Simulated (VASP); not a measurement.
These are LDA (Ceperley-Alder, Perdew-Zunger), VASP's LDA PAW potentials (set 64) (plane waves; VASP 6.6.1) values and carry that method's errors.

A VASP calculation is set up with these files.

**KPOINTS**
```
Automatic mesh
0
Gamma
5 5 5
0 0 0
```

INCAR:
```
SYSTEM = RuSi
PREC = Accurate; ENCUT = 500; LREAL = .False.
LASPH = .True.
EDIFF = 1E-6; NELM = 100; ALGO = Normal
LMAXMIX = 4
ISMEAR = 0; SIGMA = 0.05
IBRION = 2; NSW = 40; ISIF = 3
EDIFFG = -0.02; PSTRESS = 200
LWAVE = .False.; LCHARG = .False.
```

### POSCAR
```
RuSi
1
    4.6080399677     0.0000000000     0.0000000000
    0.0000000000     4.6080399677     0.0000000000
    0.0000000000     0.0000000000     4.6080399677
Si Ru
4 4
Direct
  0.1603742859   0.3396257141   0.6603742859
  0.6603742859   0.1603742859   0.3396257141
  0.8396257141   0.8396257141   0.8396257141
  0.3396257141   0.6603742859   0.1603742859
  0.8659347220   0.6340652780   0.3659347220
  0.3659347220   0.8659347220   0.6340652780
  0.1340652780   0.1340652780   0.1340652780
  0.6340652780   0.3659347220   0.8659347220
```

POTCAR, in this order: Si Ru_pv (LDA.64 set). Program: vasp_std.

The run wrote:

OSZICAR:
```
       N       E                     dE             d eps       ncg     rms          rms(c)
DAV:   1     0.733324139394E+03    0.73332E+03   -0.40084E+04   954   0.167E+03
DAV:   2    -0.375276376688E+02   -0.77085E+03   -0.75505E+03   979   0.497E+02
DAV:   3    -0.744254247119E+02   -0.36898E+02   -0.36295E+02  1126   0.982E+01
DAV:   4    -0.752038953759E+02   -0.77847E+00   -0.77642E+00  1124   0.134E+01
DAV:   5    -0.752182337517E+02   -0.14338E-01   -0.14331E-01  1214   0.186E+00    0.379E+01
DAV:   6    -0.725668037327E+02    0.26514E+01   -0.19438E+01  1078   0.257E+01    0.911E+00
DAV:   7    -0.721649904342E+02    0.40181E+00   -0.24968E+00  1069   0.908E+00    0.862E+00
DAV:   8    -0.720464334252E+02    0.11856E+00   -0.38911E-01  1044   0.340E+00    0.719E-01
DAV:   9    -0.720445526177E+02    0.18808E-02   -0.16585E-02  1160   0.643E-01    0.446E-01
DAV:  10    -0.720438510151E+02    0.70160E-03   -0.26342E-03  1076   0.333E-01    0.134E-01
DAV:  11    -0.720438279015E+02    0.23114E-04   -0.25282E-04  1102   0.889E-02    0.581E-02
DAV:  12    -0.720438279363E+02   -0.34757E-07   -0.13591E-05  1124   0.226E-02    0.138E-02
DAV:  13    -0.720438270557E+02    0.88059E-06   -0.35946E-06   870   0.118E-02
   1 F= -.59829540E+02 E0= -.59829535E+02  d E =-.598295E+02
       N       E                     dE             d eps       ncg     rms          rms(c)
DAV:   1    -0.835868029279E+02   -0.11543E+02   -0.27196E+02   994   0.129E+02    0.524E+01
DAV:   2    -0.706724674220E+02    0.12914E+02   -0.79244E+01   994   0.587E+01    0.128E+01
DAV:   3    -0.702038967601E+02    0.46857E+00   -0.24970E+00  1053   0.964E+00    0.510E+00
DAV:   4    -0.700839325279E+02    0.11996E+00   -0.96601E-01  1004   0.471E+00    0.239E+00
DAV:   5    -0.700827401166E+02    0.11924E-02   -0.31611E-02  1110   0.866E-01    0.185E+00
DAV:   6    -0.700865738028E+02   -0.38337E-02   -0.89732E-03  1075   0.495E-01    0.184E-01
DAV:   7    -0.700862658681E+02    0.30793E-03   -0.10342E-03  1038   0.132E-01    0.371E-02
DAV:   8    -0.700862602659E+02    0.56022E-05   -0.69033E-05  1158   0.439E-02    0.158E-02
DAV:   9    -0.700862607174E+02   -0.45153E-06   -0.10757E-05  1030   0.179E-02    0.592E-03
DAV:  10    -0.700862603278E+02    0.38958E-06   -0.29350E-06   837   0.766E-03
   2 F= -.59149265E+02 E0= -.59149263E+02  d E =0.680275E+00
       N       E                     dE             d eps       ncg     rms          rms(c)
DAV:   1    -0.804229048444E+02   -0.10337E+02   -0.16131E+02   975   0.103E+02    0.251E+01
DAV:   2    -0.730088457361E+02    0.74141E+01   -0.84102E+01   994   0.538E+01    0.772E+00
DAV:   3    -0.718386470769E+02    0.11702E+01   -0.52541E+00   994   0.130E+01    0.382E+00
DAV:   4    -0.717928411302E+02    0.45806E-01   -0.53910E-01  1060   0.268E+00    0.233E+00
DAV:   5    -0.717952965039E+02   -0.24554E-02   -0.11328E-01  1056   0.216E+00    0.613E-01
DAV:   6    -0.717959164508E+02   -0.61995E-03   -0.13829E-02  1110   0.656E-01    0.233E-01
DAV:   7    -0.717967757487E+02   -0.85930E-03   -0.12952E-03  1139   0.168E-01    0.843E-02
DAV:   8    -0.717967867936E+02   -0.11045E-04   -0.85347E-05  1172   0.424E-02    0.317E-02
DAV:   9    -0.717967838038E+02    0.29898E-05   -0.47359E-05  1072   0.428E-02    0.861E-03
DAV:  10    -0.717967826966E+02    0.11072E-05   -0.58664E-06   891   0.141E-02    0.374E-03
DAV:  11    -0.717967827009E+02   -0.42564E-08   -0.20030E-07   548   0.238E-03
   3 F= -.59916260E+02 E0= -.59916256E+02  d E =-.867198E-01
       N       E                     dE             d eps       ncg     rms          rms(c)
DAV:   1    -0.717872321605E+02    0.95505E-02   -0.18686E-02   989   0.108E+00    0.333E-01
DAV:   2    -0.717863502464E+02    0.88191E-03   -0.75345E-03   997   0.540E-01    0.917E-02
DAV:   3    -0.717862605721E+02    0.89674E-04   -0.41772E-04  1006   0.120E-01    0.245E-02
DAV:   4    -0.717862545232E+02    0.60489E-05   -0.71076E-05  1017   0.315E-02    0.830E-03
DAV:   5    -0.717862540406E+02    0.48262E-06   -0.59884E-06  1014   0.139E-02
   4 F= -.59916357E+02 E0= -.59916353E+02  d E =-.868171E-01
       N       E                     dE             d eps       ncg     rms          rms(c)
DAV:   1    -0.717798104542E+02    0.64441E-02   -0.77774E-03   989   0.700E-01    0.214E-01
DAV:   2    -0.717794443548E+02    0.36610E-03   -0.31331E-03   997   0.348E-01    0.594E-02
DAV:   3    -0.717794074206E+02    0.36934E-04   -0.17320E-04  1000   0.772E-02    0.158E-02
DAV:   4    -0.717794050926E+02    0.23280E-05   -0.29247E-05   954   0.201E-02    0.533E-03
DAV:   5    -0.717794048862E+02    0.20637E-06   -0.23198E-06   682   0.927E-03
   5 F= -.59916329E+02 E0= -.59916325E+02  d E =-.867889E-01
       N       E                     dE             d eps       ncg     rms          rms(c)
DAV:   1    -0.717577756026E+02    0.21629E-01   -0.22337E+00  1155   0.171E+01    0.402E-01
DAV:   2    -0.717695517006E+02   -0.11776E-01   -0.14173E-01   958   0.263E+00    0.151E-01
DAV:   3    -0.717695417092E+02    0.99914E-05   -0.19302E-03  1241   0.259E-01    0.883E-02
DAV:   4    -0.717694702195E+02    0.71490E-04   -0.35299E-04  1062   0.846E-02    0.285E-02
DAV:   5    -0.717694635823E+02    0.66372E-05   -0.61009E-05  1059   0.501E-02    0.218E-02
DAV:   6    -0.717694630165E+02    0.56580E-06   -0.35387E-06   899   0.118E-02
   6 F= -.59922449E+02 E0= -.59922444E+02  d E =-.612017E-02
       N       E                     dE             d eps       ncg     rms          rms(c)
DAV:   1    -0.717387915517E+02    0.30672E-01   -0.28605E+00  1155   0.194E+01    0.456E-01
DAV:   2    -0.717538269690E+02   -0.15035E-01   -0.18139E-01   958   0.297E+00    0.170E-01
DAV:   3    -0.717538176931E+02    0.92758E-05   -0.24674E-03  1241   0.293E-01    0.998E-02
DAV:   4    -0.717537263553E+02    0.91338E-04   -0.45009E-04  1046   0.957E-02    0.317E-02
DAV:   5    -0.717537181973E+02    0.81580E-05   -0.76222E-05  1051   0.558E-02    0.245E-02
DAV:   6    -0.717537174887E+02    0.70859E-06   -0.45354E-06   939   0.134E-02
   7 F= -.59924851E+02 E0= -.59924844E+02  d E =-.852172E-02
```

### OUTCAR
```
------------------------ aborting loop because EDIFF is reached ----------------------------------------
  FORCE on cell =-STRESS in cart. coord.  units (eV):
  Direction    XX          YY          ZZ          XY          YZ          ZX
  --------------------------------------------------------------------------------------
  Total       11.9873906     11.9873906     11.9873906      0.0000000     -0.0000000      0.0000000
  in kB      202.6802842    202.6802842    202.6802842      0.0000000     -0.0000000      0.0000000
  external PRESSURE =       2.6802842 kB  Pullay stress =     200.0000000 kB
  volume of cell :       94.76
      direct lattice vectors                 reciprocal lattice vectors
     4.559052335 -0.000000000 -0.000000000     0.219343830  0.000000000  0.000000000
    -0.000000000  4.559052335 -0.000000000     0.000000000  0.219343830  0.000000000
     0.000000000 -0.000000000  4.559052335     0.000000000  0.000000000  0.219343830
 POSITION                                       TOTAL-FORCE (eV/Angst)
 -----------------------------------------------------------------------------------
      0.72667      1.55286      3.00620         0.009738     -0.009738      0.009738
      3.00620      0.72667      1.55286         0.009738      0.009738     -0.009738
      3.83238      3.83238      3.83238        -0.009738     -0.009738     -0.009738
      1.55286      3.00620      0.72667        -0.009738      0.009738      0.009738
      3.93747      2.90111      1.65794        -0.008123      0.008123     -0.008123
      1.65794      3.93747      2.90111        -0.008123     -0.008123      0.008123
      0.62158      0.62158      0.62158         0.008123      0.008123      0.008123
      2.90111      1.65794      3.93747         0.008123     -0.008123     -0.008123
 -----------------------------------------------------------------------------------
    total drift:                               -0.000000      0.000000      0.000000
  FREE ENERGIE OF THE ION-ELECTRON SYSTEM (eV)
  ---------------------------------------------------
  free  energy   TOTEN  =       -71.7537174887 eV

  energy  without entropy=      -71.7537053532  energy(sigma->0) =      -71.75371142
  enthalpy is  TOTEN    =       -59.9248505597 eV   P V=       11.8288669290

 reached required accuracy - stopping structural energy minimisation
```
(Selected blocks of OUTCAR.)

CONTCAR:
```
RuSi
   1.00000000000000
     4.5590523347136251   -0.0000000000000000   -0.0000000000000000
    -0.0000000000000000    4.5590523347136260   -0.0000000000000000
     0.0000000000000000   -0.0000000000000000    4.5590523347136260
  Si              Ru
     4     4
Direct
     0.1593906446038684    0.3406093553961316    0.6593906446038684
     0.6593906446038684    0.1593906446038684    0.3406093553961316
     0.8406093553961316    0.8406093553961316    0.8406093553961316
     0.3406093553961316    0.6593906446038684    0.1593906446038684
     0.8636594796169358    0.6363405203830642    0.3636594796169358
     0.3636594796169358    0.8636594796169358    0.6363405203830642
     0.1363405203830643    0.1363405203830643    0.1363405203830643
     0.6363405203830642    0.3636594796169358    0.8636594796169358
```

**OUTCAR**
```
 val. band max:       13.8476122761   @ k =   0.2000   0.0000   0.0000

 cond. band min:      14.0881887157   @ k =   0.4000   0.2000   0.0000


 Fermi energy:        13.9647470723

 k-point     1 :       0.0000    0.0000    0.0000
  band No.  band energies     occupation
      1     -29.0810      2.00000
      2     -29.0810      2.00000
      3     -29.0810      2.00000
      4     -28.8900      2.00000
      5     -28.8900      2.00000
      6     -28.8900      2.00000
      7     -28.8213      2.00000
      8     -28.6684      2.00000
      9     -28.6684      2.00000
     10     -28.5770      2.00000
     11     -28.5770      2.00000
     12     -28.5770      2.00000
     13       0.5691      2.00000
     14       4.9241      2.00000
     15       4.9241      2.00000
     16       4.9241      2.00000
     17       7.8652      2.00000
     18       7.8652      2.00000
     19       7.8652      2.00000
     20       8.7069      2.00000
     21       8.7069      2.00000
     22       8.7069      2.00000
     23       8.8424      2.00000
     24       9.7095      2.00000
     25       9.7095      2.00000
     26       9.8635      2.00000
     27       9.8635      2.00000
     28       9.8635      2.00000
     29      11.1680      2.00000
     30      11.1680      2.00000
     31      11.1680      2.00000
     32      13.3711      2.00000
     33      13.3711      2.00000
     34      13.3711      2.00000
     35      13.5536      2.00000
     36      13.5536      2.00000
     37      15.0940      0.00000
     38      15.0940      0.00000
     39      15.0940      0.00000
     40      17.4218      0.00000
     41      17.4218      0.00000
     42      17.4218      0.00000
     43      18.7789      0.00000

 k-point     2 :       0.2000    0.0000    0.0000
  band No.  band energies     occupation
      1     -29.1162      2.00000
      2     -29.0905      2.00000
      3     -29.0256      2.00000
      4     -28.9380      2.00000
      5     -28.9122      2.00000
...
```

Energy and stress use the plane-wave basis of the starting cell.

The compound is RuSi in the B20 structure. This run relaxes it under an external pressure of 20 GPa. Symmetry was kept, so distortions that lower it aren't found.
